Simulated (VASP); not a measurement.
These are PBE GGA, VASP's PBE PAW potentials (set 64) (plane waves; VASP) values and carry that method's errors.

VASP ran on this input.

**INCAR**
```
SYSTEM  =  La36O53
PREC  =  Normal; ENCUT  =  400; LREAL  =  Auto
LASPH  =  T; ISYM  =  0; NELECT  =  713.0
EDIFF  =  1E-6; NELM  =  100; NELMIN  =  4
ALGO  =  Fast; LMAXMIX  =  6
ISMEAR  =  0; SIGMA  =  0.05
GGA  =  PE
ISPIN  =  2; NUPDOWN  =  1
LWAVE  =  T; LCHARG  =  F; LORBIT  =  11
LHYPERFINE  =  T
```

File KPOINTS:
```
K-points
0
Gamma
  1 1 1
```

File POSCAR:
```
La36O53
1
   11.8208521095     0.0000000000     0.0000000000
   -5.9104260547    10.2371572038     0.0000000000
    0.0000000000     0.0000000000    12.3173448209
La O
36 53
Direct
  0.2176407912   0.1031667907   0.3723277606
  0.1111354157   0.2224120034   0.1233151785
  0.2217480877   0.1108665433   0.8773115158
  0.1028381891   0.2175983868   0.6276325252
  0.2188905354   0.4481573521   0.3724253619
  0.1108996426   0.5558620499   0.1224539938
  0.2220270143   0.4440967915   0.8758434220
  0.1117558677   0.5550303085   0.6235484095
  0.2233721074   0.7781351725   0.3767425732
  0.1108496408   0.8882866459   0.1224432511
  0.2221604196   0.7779312055   0.8761792701
  0.1109120256   0.8887163925   0.6238765312
  0.5551537477   0.1110958102   0.3768778135
  0.4441345210   0.2219196495   0.1237951117
  0.5555784694   0.1109392617   0.8773310943
  0.4468775463   0.2169864451   0.6285131638
  0.5634380821   0.4467649686   0.3730151156
  0.4446627647   0.5551950305   0.1241933496
  0.5557593006   0.4441249005   0.8769476951
  0.4487374882   0.5622262795   0.6280632188
  0.5550709840   0.7764485765   0.3765520834
  0.4444397867   0.8890045900   0.1237705435
  0.5555523719   0.7778565905   0.8771714536
  0.4432732520   0.8878441158   0.6233389140
  0.8892568282   0.1114010844   0.3762223504
  0.7777301423   0.2221429645   0.1237959658
  0.8887273859   0.1109637995   0.8772766302
  0.7780705807   0.2232982958   0.6233598466
  0.8885201466   0.4432232415   0.3767369382
  0.7783542382   0.5558404833   0.1225101102
  0.8888670998   0.4446022127   0.8762047368
  0.7777015639   0.5552089236   0.6238585212
  0.8881931247   0.7782664770   0.3766910848
  0.7778252837   0.8889762264   0.1238804500
  0.8890712958   0.7778204356   0.8760969513
  0.7781103474   0.8880280439   0.6233460041
  0.2217394476   0.1102783566   0.1769081580
  0.1139152881   0.2241888666   0.3244983585
  0.0002353032   0.0002416995   0.0001287614
  0.2223459135   0.1129755389   0.6766473326
  0.1100115084   0.2217677735   0.8234167551
  0.0004797877   0.0004379623   0.4998954073
  0.2224213239   0.4454208992   0.1769845785
  0.1109713826   0.5555713492   0.3225675308
  0.0002841275   0.3333169712   0.0000462949
  0.2231504778   0.4421148323   0.6744111801
  0.1111464355   0.5555316144   0.8228923722
  0.9996298493   0.3331890513   0.4993004480
  0.2218467648   0.7775440415   0.1774003269
  0.1106845720   0.8879272188   0.3224696030
  0.0000021985   0.6666918602   0.0003046790
  0.2226215537   0.7778172479   0.6768944576
  0.1110456419   0.8886468133   0.8230674184
  0.0000047350   0.6667550364   0.4996956189
  0.5553207822   0.1115631512   0.1773505709
  0.4418558465   0.2225327160   0.3265763373
  0.3334268675   0.0003727558   0.0002026305
  0.5553160968   0.1109426844   0.6771660400
  0.4442035966   0.2212078450   0.8231780443
  0.3327141560   0.0000024476   0.5006069938
  0.5563725327   0.4440263153   0.1769885315
  0.4435605612   0.5512842021   0.3267371839
  0.3334496665   0.3333793544   0.0002238630
  0.5532730251   0.4419922208   0.6761298050
  0.4447026559   0.5558579219   0.8220564818
  0.5550700734   0.7770153080   0.1774499371
  0.4441170788   0.8885888957   0.3231614101
  0.3334648745   0.6663845151   0.0000517790
  0.5551152524   0.7764952039   0.6769156984
  0.4449540459   0.8890380989   0.8225461286
  0.3335364860   0.6667774964   0.5000003238
  0.8891432445   0.1112056443   0.1771932522
  0.7779105558   0.2225309404   0.3230672336
  0.6666190913   0.9999659337   0.9998510439
  0.8884838101   0.1108382169   0.6772481341
  0.7776516288   0.2218374685   0.8225278129
  0.6667021490   0.0000105661   0.5002735585
  0.8890357725   0.4447805472   0.1773686572
  0.7787471571   0.5558485204   0.3224658338
  0.6662442586   0.3332235349   0.0000504230
  0.8889189115   0.4440207721   0.6768991115
  0.7781296289   0.5557776549   0.8231644423
  0.6668296811   0.3334761012   0.4996734096
  0.8890624826   0.7775746977   0.1773481586
  0.7778037993   0.8886997114   0.3232633376
  0.6662485380   0.6663269239   0.0001115508
  0.8886555797   0.7779382360   0.6768632628
  0.7774862561   0.8890934484   0.8226277501
  0.6662684569   0.6659547674   0.5009430481
```

POTCAR, in this order: La O (PBE.64 set). Program: vasp_gam. Read from the step before: WAVECAR. The INCAR's line for the spin-polarised start is left out here.

Output

OUTCAR:
```
 ion  position               nearest neighbor table
   1  0.218  0.103  0.372-  50 2.29  56 2.37  38 2.38  37 2.41  42 2.72  60 2.74
   2  0.111  0.222  0.123-  72 2.37  37 2.37  43 2.38  38 2.48  45 2.73  39 2.73  63 2.73
   3  0.222  0.111  0.877-  53 2.37  59 2.37  41 2.37  40 2.47  39 2.73  57 2.73  63 2.74
   4  0.103  0.218  0.628-  75 2.28  46 2.37  40 2.37  41 2.41  42 2.72  48 2.74
   5  0.219  0.448  0.372-  44 2.29  38 2.37  62 2.37  43 2.41  71 2.74  48 2.74
   6  0.111  0.556  0.122-  49 2.37  43 2.37  78 2.37  44 2.46  51 2.72  45 2.73  68 2.73
   7  0.222  0.444  0.876-  41 2.37  47 2.37  65 2.37  46 2.48  45 2.74  63 2.74  68 2.74
   8  0.112  0.555  0.624-  52 2.37  81 2.37  46 2.38  47 2.46  71 2.73  48 2.74  54 2.75
   9  0.223  0.778  0.377-  67 2.35  50 2.37  44 2.37  49 2.46  71 2.73  60 2.74  54 2.74
  10  0.111  0.888  0.122-  49 2.37  84 2.37  37 2.37  50 2.46  51 2.72  57 2.73  39 2.73
  11  0.222  0.778  0.876-  53 2.36  47 2.37  70 2.37  52 2.45  51 2.74  57 2.74  68 2.74
  12  0.111  0.889  0.624-  87 2.37  52 2.37  40 2.39  53 2.45  60 2.73  54 2.74  42 2.74
  13  0.555  0.111  0.377-  67 2.37  73 2.37  56 2.38  55 2.46  83 2.73  77 2.74  60 2.74
  14  0.444  0.222  0.124-  55 2.36  61 2.37  37 2.37  56 2.50  57 2.73  63 2.74  80 2.74
  15  0.556  0.111  0.877-  59 2.37  70 2.37  76 2.37  58 2.47  74 2.73  57 2.73  80 2.73
  16  0.447  0.217  0.629-  58 2.28  40 2.38  64 2.38  59 2.40  60 2.72  83 2.76
  17  0.563  0.447  0.373-  79 2.29  56 2.37  62 2.37  61 2.42  83 2.71  89 2.74
  18  0.445  0.555  0.124-  66 2.36  43 2.37  61 2.37  62 2.50  86 2.74  63 2.74  68 2.74
  19  0.556  0.444  0.877-  82 2.37  59 2.38  65 2.38  64 2.47  80 2.73  86 2.73  63 2.74
  20  0.449  0.562  0.628-  69 2.27  64 2.38  46 2.38  65 2.39  89 2.72  71 2.75
  21  0.555  0.776  0.377-  85 2.37  67 2.38  62 2.39  66 2.45  71 2.73  89 2.74  77 2.75
  22  0.444  0.889  0.124-  55 2.37  49 2.37  66 2.37  67 2.46  57 2.74  74 2.74  68 2.74
  23  0.556  0.778  0.877-  70 2.37  88 2.37  65 2.37  69 2.47  74 2.73  68 2.73  86 2.73
  24  0.443  0.888  0.623-  52 2.35  58 2.38  69 2.38  70 2.45  71 2.73  60 2.74  77 2.74
...
```

**OSZICAR**
```
       N       E                     dE             d eps       ncg     rms          rms(c)
DAV:   1    -0.751654911654E+03   -0.75165E+03   -0.46278E-04  2400   0.216E-02    0.714E-03
RMM:   2    -0.751654914326E+03   -0.26719E-05   -0.28277E-05  1501   0.170E-02    0.430E-03
RMM:   3    -0.751654916156E+03   -0.18305E-05   -0.18597E-05  1712   0.709E-03    0.179E-03
RMM:   4    -0.751654916708E+03   -0.55206E-06   -0.58347E-06  1555   0.655E-03
   1 F= -.75165492E+03 E0= -.75165492E+03  d E =-.196387E-12  mag=     1.0000
```

OUTCAR:
```
------------------------ aborting loop because EDIFF is reached ----------------------------------------
  FORCE on cell =-STRESS in cart. coord.  units (eV):
  Direction    XX          YY          ZZ          XY          YZ          ZX
  --------------------------------------------------------------------------------------
  Total      -37.3373849    -37.6031084    -35.5226636     -0.1553634     -0.0463552      0.0764292
  in kB      -40.1337022    -40.4193265    -38.1830705     -0.1669991     -0.0498268      0.0821532
  external PRESSURE =     -39.5786997 kB  Pullay stress =       0.0000000 kB
  volume of cell :     1490.55
      direct lattice vectors                 reciprocal lattice vectors
    11.820852110  0.000000000  0.000000000     0.084596270  0.048841684  0.000000000
    -5.910426055 10.237157204  0.000000000     0.000000000  0.097683369  0.000000000
     0.000000000  0.000000000 12.317344821     0.000000000  0.000000000  0.081186328
 POSITION                                       TOTAL-FORCE (eV/Angst)
 -----------------------------------------------------------------------------------
      1.96294      1.05613      4.58609         0.002158     -0.055004      0.054978
     -0.00083      2.27687      1.51892        -0.035304      0.010688      0.012632
      1.96598      1.13496     10.80615         0.007894     -0.032714     -0.025087
     -0.07046      2.22759      7.73077         0.025569      0.001609     -0.055697
     -0.06133      4.58786      4.58729        -0.089417      0.015123      0.050904
     -1.97445      5.69045      1.50831        -0.101869      0.059663     -0.097630
     -0.00025      4.54629     10.78807        -0.021332      0.058230      0.073238
     -1.95942      5.68193      7.68046        -0.085441      0.042832     -0.007955
     -1.95866      7.96589      4.64047        -0.086840     -0.048675     -0.013100
     -3.93982      9.09353      1.50818        -0.002460     -0.156698     -0.074820
     -1.97178      7.96380     10.79220         0.076103     -0.014383      0.012020
     -3.94162      9.09793      7.68450         0.034105     -0.022279     -0.023859
      5.90577      1.13731      4.64213         0.073152     -0.036942     -0.026515
      3.93841      2.27183      1.52483         0.039361     -0.017618     -0.008520
      5.91171      1.13570     10.80639         0.168889     -0.082033      0.141362
      3.99999      2.22132      7.74161        -0.016194      0.053141     -0.102484
      4.01975      4.57360      4.59456         0.045262      0.073277      0.035229
      1.97485      5.68362      1.52973        -0.004212      0.032383     -0.051914
      3.94458      4.54658     10.80167         0.008258      0.016502     -0.013938
      1.98146      5.75560      7.73607         0.000687     -0.017452     -0.136520
      1.97227      7.94863      4.63812        -0.021396      0.090235      0.008932
     -0.00074      9.10088      1.52452        -0.015961     -0.041936      0.020199
      1.96964      7.96304     10.80442         0.003214      0.127617      0.149722
     -0.00767      9.08900      7.67788         0.063735      0.027051     -0.009401
      9.85335      1.14043      4.63406        -0.063440     -0.004476      0.005258
      7.88047      2.27411      1.52484        -0.012875      0.055647      0.005145
      9.84967      1.13595     10.80572        -0.193157     -0.087091      0.147339
      7.87767      2.28594      7.67814         0.014786     -0.073875     -0.007093
      7.88343      4.53735      4.64040         0.016955      0.082744     -0.013381
      5.91556      5.69023      1.50900         0.130021      0.057772     -0.081811
      7.87938      4.55146     10.79252         0.036481     -0.070918      0.014344
      5.91157      5.68376      7.68428         0.010148      0.009591     -0.012816
      5.89931      7.96724      4.63983         0.102438     -0.070560     -0.017211
      3.94033      9.10059      1.52588         0.017489     -0.041766     -0.008516
      5.91233      7.96267     10.79119        -0.073060      0.018437      0.036875
      3.94930      9.09088      7.67797        -0.084822      0.026411     -0.006533
      1.96936      1.12894      2.17904        -0.016943     -0.031312     -0.003578
      0.02152      2.29506      3.99696         0.109848      0.018925      0.082107
      0.00135      0.00247      0.00159         0.018107      0.029541     -0.012973
      1.96058      1.15655      8.33450         0.022318      0.118410     -0.120317
     -0.01031      2.27027     10.14231        -0.010330     -0.012631     -0.011042
      0.00308      0.00448      6.15738        -0.028409     -0.041864      0.005065
     -0.00342      4.55984      2.17998        -0.011999     -0.007413      0.012074
     -1.97189      5.68747      3.97318        -0.033842      0.045504     -0.034750
     -1.96669      3.41222      0.00057         0.037826     -0.002137     -0.000562
      0.02474      4.52600      8.30696         0.090716     -0.034211     -0.043986
     -1.96958      5.68706     10.13585         0.093335     -0.047678     -0.067680
      9.84719      3.41091      6.15006        -0.033851     -0.005961      0.040999
     -1.97320      7.95984      2.18510         0.036876      0.026328     -0.010812
     -3.93964      9.08985      3.97197        -0.014924     -0.039326     -0.035358
     -3.94041      6.82503      0.00375         0.003793      0.004780     -0.020396
     -1.96565      7.96264      8.33754        -0.026070     -0.029555     -0.004114
     -3.93963      9.09722     10.13801        -0.003755      0.082421     -0.037116
     -3.94075      6.82568      6.15492         0.001741     -0.000427      0.046172
      5.90498      1.14209      2.18449        -0.058243      0.016765      0.062780
      3.90785      2.27810      4.02255        -0.061757      0.083642     -0.009997
      3.93919      0.00382      0.00250        -0.014078      0.016262     -0.010168
      5.90859      1.13574      8.34089         0.106901     -0.069709      0.064546
      3.94343      2.26454     10.13937         0.026434     -0.008961      0.044683
      3.93295      0.00003      6.16615         0.033689     -0.054557      0.006722
      3.95241      4.54557      2.18003         0.015220      0.021201      0.035194
      1.98494      5.64358      4.02453        -0.043825     -0.069373     -0.007893
      1.97125      3.41286      0.00276        -0.002006     -0.002027     -0.015096
      3.92780      4.52474      8.32812        -0.106094     -0.041837     -0.105073
      1.97141      5.69040     10.12555         0.008561      0.016843      0.090468
      1.96891      7.95443      2.18571         0.010701     -0.078413      0.067543
     -0.00210      9.09662      3.98049         0.045265      0.020262      0.022600
      0.00322      6.82188      0.00064         0.021672     -0.017907     -0.020128
      1.97252      7.94910      8.33780        -0.009598      0.192367      0.082091
      0.00514      9.10122     10.13158        -0.024183     -0.015941     -0.018075
      0.00175      6.82591      6.15868        -0.038806      0.037400     -0.004058
      9.85316      1.13843      2.18255         0.068649      0.033156      0.042247
      7.88031      2.27808      3.97933        -0.015697     -0.063275      0.007247
      1.96978     10.23681     12.31551        -0.006990     -0.007160      0.032211
      9.84753      1.13467      8.34190        -0.088118     -0.051318      0.049871
      7.88135      2.27099     10.13136        -0.020575      0.028497     -0.005022
      7.88093      0.00011      6.16204        -0.008884     -0.009571      0.000405
      7.88032      4.55329      2.18471         0.009091     -0.040579     -0.018327
      5.92015      5.69031      3.97192         0.005257      0.031660     -0.023677
      5.90608      3.41126      0.00062        -0.033112     -0.001580     -0.031932
      7.88343      4.54551      8.33760         0.006791      0.039029     -0.012383
      5.91327      5.68958     10.13920        -0.085020     -0.051625     -0.055661
      5.91151      3.41385      6.15465         0.048884     -0.005921      0.005915
      5.91368      7.96015      2.18446        -0.044059      0.031171      0.000015
      3.94171      9.09776      3.98175        -0.031527     -0.000443      0.012972
      3.93735      6.82129      0.00137        -0.021529     -0.037657     -0.008339
      5.90672      7.96388      8.33716         0.027546     -0.020143      0.001097
      3.93563      9.10179     10.13259         0.026629     -0.028768     -0.021961
      3.93978      6.81748      6.17029         0.049450      0.050587     -0.017929
 -----------------------------------------------------------------------------------
    total drift:                               -0.004322     -0.009173     -0.010805
  FREE ENERGIE OF THE ION-ELECTRON SYSTEM (eV)
  ---------------------------------------------------
  free  energy   TOTEN  =      -751.6549167081 eV

  energy  without entropy=     -751.6549167081  energy(sigma->0) =     -751.65491671
...
```
(Selected blocks of OUTCAR.)

This is a single-point run with the atoms held fixed, and forces of up to 0.26 eV/Å remain. At this cut-off the stress carries a Pulay error, which pulls relaxed volumes low. The cell is charged, with a uniform compensating background.  The supercell is sampled at Γ alone, which is coarse: total energies, pressure and levels can be off, energies of defects by several tenths of an eV. The run has a spin-polarised start.

The cell is a supercell of trigonal La2O3 (P-3m1) with one oxygen vacancy, charge +1.
